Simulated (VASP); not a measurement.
# TcRh3 (Pm-3m) in VASP: single point with r2SCAN

Aim: the single point of TcRh3 with r2SCAN.

All numbers are computed with VASP 6.6.1; they aren't measurements. Logs are shortened: lines on timing, memory, paths and dates and some standing lists are left out, and cuts for length are marked.

### Step 1. The cell of the first run

Symmetry: Pm-3m, No. 221, cubic system. Conventional cell: a = 3.805 Å, b = 3.805 Å, c = 3.805 Å, α = 90.00°, β = 90.00°, γ = 90.00°. Tc (site symmetry m-3m) has 12 Rh at 2.69 Å within 3.5 Å. Rh (site symmetry 4/mmm) has 4 Tc at 2.69 Å and 8 Rh at 2.69 Å within 3.5 Å.

### Step 2. Single point, r2SCAN

Contents of POSCAR:

```
TcRh3
1.0
    3.8052395308      0.0000000000      0.0000000000
    0.0000000000      3.8052395308      0.0000000000
    0.0000000000      0.0000000000      3.8052395308
Tc Rh
1 3
Direct
    0.0000000000      0.0000000000      0.0000000000
    0.0000000000      0.5000000000      0.5000000000
    0.5000000000      0.0000000000      0.5000000000
    0.5000000000      0.5000000000      0.0000000000
```

Contents of INCAR.step1:

```
PREC = Accurate ; ENCUT = 520
ISMEAR = 0 ; SIGMA = 0.05
LREAL = False ; LASPH = True
NELM = 100 ; NBANDS = 37
GGA = PE ; ALGO = Normal
EDIFF = 1E-4 ; LWAVE = True
LCHARG = False
```

Contents of INCAR.step2:

```
PREC = Accurate ; ENCUT = 520
EDIFF = 1E-7 ; ISMEAR = 0
SIGMA = 0.05 ; LREAL = False
LASPH = True ; NELM = 100
ALGO = Normal ; ISIF = 2
LWAVE = False ; LCHARG = False
METAGGA = R2SCAN ; LMIXTAU = True
NBANDS = 37 ; ISTART = 1
```

Contents of KPOINTS:

```
regular mesh
0
Gamma
  7 7 7
```

Potentials or basis: VASP PAW PBE potentials, release 64 (Tc_pv, Rh_pv).

Launch:

```
> cat potpaw_PBE.64/Tc_pv/POTCAR potpaw_PBE.64/Rh_pv/POTCAR > POTCAR
> cp INCAR.step1 INCAR
> mpirun -np 1 vasp_std > vasp.out
> cp INCAR.step2 INCAR
> mpirun -np 1 vasp_std > vasp.out
```

OUTCAR:

```text
PREC = Accurate
   ENCUT = 520
   EDIFF = 1E-7
   ISMEAR = 0
   LREAL = False
   LASPH = True
   NELM = 100
   ISIF = 2
   METAGGA = R2SCAN
   ISTART = 1

 ion  position               nearest neighbor table
   1  0.000  0.000  0.000-   2 2.69   3 2.69   4 2.69   2 2.69   3 2.69   2 2.69   4 2.69   2 2.69
                             3 2.69   4 2.69   3 2.69   4 2.69
   2  0.000  0.500  0.500-   1 2.69   3 2.69   4 2.69   1 2.69   4 2.69   1 2.69   3 2.69   1 2.69
                             3 2.69   4 2.69   4 2.69   3 2.69
   3  0.500  0.000  0.500-   1 2.69   2 2.69   4 2.69   1 2.69   4 2.69   2 2.69   4 2.69   4 2.69
                             1 2.69   2 2.69   1 2.69   2 2.69
   4  0.500  0.500  0.000-   1 2.69   2 2.69   3 2.69   2 2.69   3 2.69   1 2.69   3 2.69   3 2.69
                             1 2.69   2 2.69   2 2.69   1 2.69

  LATTYP: Found a simple cubic cell.
 ALAT       =     3.8052395308

  Lattice vectors:

 A1 = (   3.8052395308,   0.0000000000,   0.0000000000)
 A2 = (   0.0000000000,   3.8052395308,   0.0000000000)
 A3 = (   0.0000000000,   0.0000000000,   3.8052395308)

Analysis of symmetry for initial positions (statically):
=====================================================================
 Subroutine PRICEL returns:
 Original cell was already a primitive cell.

 Routine SETGRP: Setting up the symmetry group for a
 simple cubic supercell.

 Subroutine GETGRP returns: Found 48 space group operations
 (whereof 48 operations were pure point group operations)
 out of a pool of 48 trial point group operations.

The static configuration has the point symmetry O_h .

Analysis of symmetry for dynamics (positions and initial velocities):
=====================================================================
 Subroutine PRICEL returns:
 Original cell was already a primitive cell.

 Routine SETGRP: Setting up the symmetry group for a
 simple cubic supercell.

 Subroutine GETGRP returns: Found 48 space group operations
 (whereof 48 operations were pure point group operations)
 out of a pool of 48 trial point group operations.

The dynamic configuration has the point symmetry O_h .

 Subroutine INISYM returns: Found 48 space group operations
 (whereof 48 operations are pure point group operations),
 and found     1 'primitive' translations

----------------------------------------------------------------------------------------
[... 90 lines left out ...]
   ENCUT  =  520.0 eV  38.22 Ry    6.18 a.u.   7.08  7.08  7.08*2*pi/ulx,y,z
   NELM   =    100;   NELMIN=  2; NELMDL=  0     # of ELM steps
   EDIFF  = 0.1E-06   stopping-criterion for ELM
   LREAL  =      F    real-space projection
   EDIFFG = 0.1E-05   stopping-criterion for IOM
   NSW    =      0    number of steps for IOM
   IBRION =     -1    ionic relax: 0-MD 1-quasi-New 2-CG
   NFREE  =      0    steps in history (QN), initial steepest desc. (CG)
   ISIF   =      2    stress and relaxation
   ISYM   =      2    0-nonsym 1-usesym 2-fastsym
   POTIM  = 0.5000    time-step for ionic-motion
   TEBEG  =    0.0;   TEEND  =   0.0 temperature during run
   PSTRESS=    0.0 pullay stress
   NELECT =      58.0000    total number of electrons
   NUPDOWN=      -1.0000    fix difference up-down
   EMIN   =  10.00;   EMAX   =-10.00  energy-range for DOS
   EFERMI =   0.00;   METHOD = LEGACY
   ISMEAR =     0;   SIGMA  =   0.05  broadening in eV -4-tet -1-fermi 0-gaus
   EFERMI_NEDOS =   21; number of points for ismear=-14 and -15
   IALGO  =     38    algorithm
   IMIX   =      4    mixing-type and parameters
     AMIX     =   0.40;   BMIX     =  1.00
     AMIX_MAG =   1.60;   BMIX_MAG =  1.00
  volume/ion in A,a.u.               =      13.77        92.96
  Fermi-wavevector in a.u.,A,eV,Ry     =   1.665337  3.147031 37.733687  2.773348
  Thomas-Fermi vector in A             =   2.751725
   LORBIT       =      0    0 simple, 1 ext, 2 COOP (PROOUT), +10 PAW based schemes
   METAGGA = R2SCAN    functional components
   LHFCALC =     F    Hartree Fock is set to
   AEXX    =    0.0000 exact exchange contribution
   IVDW    =     0    specifies the selected vdW correction
   LEPSILON=     F    determine dielectric tensor
   LRPA    =     F    only Hartree local field effects (RPA)
 non-spin polarized calculation
 Gauss-broadening in eV      SIGMA  =   0.05
  energy-cutoff  :      520.00
  volume of cell :       55.10
 maximum number of plane-waves:      1503
   NGX = 15   NGY = 15   NGZ = 15

 number of electron      58.0000050 magnetization

 Free energy of the ion-electron system (eV)
  ---------------------------------------------------
  ext. energy  EPLUGINS =         0.00000000
  ---------------------------------------------------
  free energy    TOTEN  =       -98.53116920 eV

  energy without entropy =      -98.52496887  energy(sigma->0) =      -98.52806903

 E-fermi :  12.3560     XC(G=0): -15.2636

 val. band max:       12.3524664995   @ k =   0.4286   0.1429   0.1429
 cond. band min:      12.3881802513   @ k =   0.4286   0.4286   0.2857
 fundamental gap:      0.0357137518
 Fermi energy:        12.3559896282

 k-point     1 :       0.0000    0.0000    0.0000
  band No.  band energies     occupation
      1     -36.2540      2.00000
      2     -36.2540      2.00000
      3     -36.2540      2.00000
      4     -35.9422      2.00000
      5     -35.9422      2.00000
      6     -35.9422      2.00000
[... 789 lines left out ...]
     36      14.8880      0.00000
     37      21.8995      0.00000

------------------------ aborting loop because EDIFF is reached ----------------------------------------

  FORCE on cell =-STRESS in cart. coord.  units (eV):
  Direction    XX          YY          ZZ          XY          YZ          ZX
  --------------------------------------------------------------------------------------
  -------------------------------------------------------------------------------------
  Total        0.3418065      0.3418065      0.3418065     -0.0000000     -0.0000000      0.0000000
  in kB        9.9390503      9.9390503      9.9390503     -0.0000000     -0.0000000      0.0000000
  external PRESSURE =       9.9390503 kB  Pullay stress =       0.0000000 kB

 VOLUME and BASIS-vectors are now :
 -----------------------------------------------------------------------------
  energy-cutoff  :      520.00
  volume of cell :       55.10
      direct lattice vectors                 reciprocal lattice vectors
     3.805239531  0.000000000  0.000000000     0.262795546  0.000000000  0.000000000
     0.000000000  3.805239531  0.000000000     0.000000000  0.262795546  0.000000000
     0.000000000  0.000000000  3.805239531     0.000000000  0.000000000  0.262795546

 POSITION                                       TOTAL-FORCE (eV/Angst)
 -----------------------------------------------------------------------------------
      0.00000      0.00000      0.00000         0.000000      0.000000      0.000000
      0.00000      1.90262      1.90262         0.000000      0.000000      0.000000
      1.90262      0.00000      1.90262         0.000000      0.000000      0.000000
      1.90262      1.90262      0.00000         0.000000      0.000000      0.000000
 -----------------------------------------------------------------------------------
    total drift:                                0.000000      0.000000      0.000000

  FREE ENERGIE OF THE ION-ELECTRON SYSTEM (eV)
  ---------------------------------------------------
  free  energy   TOTEN  =       -98.5311691994 eV

  energy  without entropy=      -98.5249688677  energy(sigma->0) =      -98.52806903
```

OSZICAR.step1:

```text
N       E                     dE             d eps       ncg     rms          rms(c)
DAV:   1     0.768723629738E+03    0.76872E+03   -0.35674E+04  1576   0.177E+03
DAV:   2    -0.638025040875E+01   -0.77510E+03   -0.75444E+03  1565   0.559E+02
DAV:   3    -0.343191338508E+02   -0.27939E+02   -0.27050E+02  1575   0.116E+02
DAV:   4    -0.346173628837E+02   -0.29823E+00   -0.29806E+00  1615   0.123E+01
DAV:   5    -0.346222797261E+02   -0.49168E-02   -0.49167E-02  1648   0.155E+00    0.236E+01
DAV:   6    -0.324647388782E+02    0.21575E+01   -0.64262E+00  1530   0.182E+01    0.714E+00
DAV:   7    -0.332935049120E+02   -0.82877E+00   -0.61942E+00  1533   0.119E+01    0.115E+01
DAV:   8    -0.322756419629E+02    0.10179E+01   -0.49622E+00  1523   0.805E+00    0.214E+00
DAV:   9    -0.322606686921E+02    0.14973E-01   -0.51561E-02  1615   0.152E+00    0.275E-01
DAV:  10    -0.322600998142E+02    0.56888E-03   -0.24332E-03  1478   0.277E-01    0.492E-02
DAV:  11    -0.322601024447E+02   -0.26305E-05   -0.21125E-04  1023   0.836E-02
   1 F= -.32260102E+02 E0= -.32256466E+02  d E =-.727381E-02
```

Run time: 2.4 min. Hardware: 1 thread of Oxide Virtual Turin-like, shared host; peak memory 0.15 GiB.

What came out:

```yaml
Free_energy: -98.5312 eV
Pressure: 1.0 GPa
Band_gap_on_the_k_mesh: zero (bands 29 and 30 overlap by 1.95 eV)
```

Caveat: the PAW data sets were made with another functional, which shifts forces and pressure a little.

The gap in the log of VASP goes by the Fermi energy; the results here count the filled bands.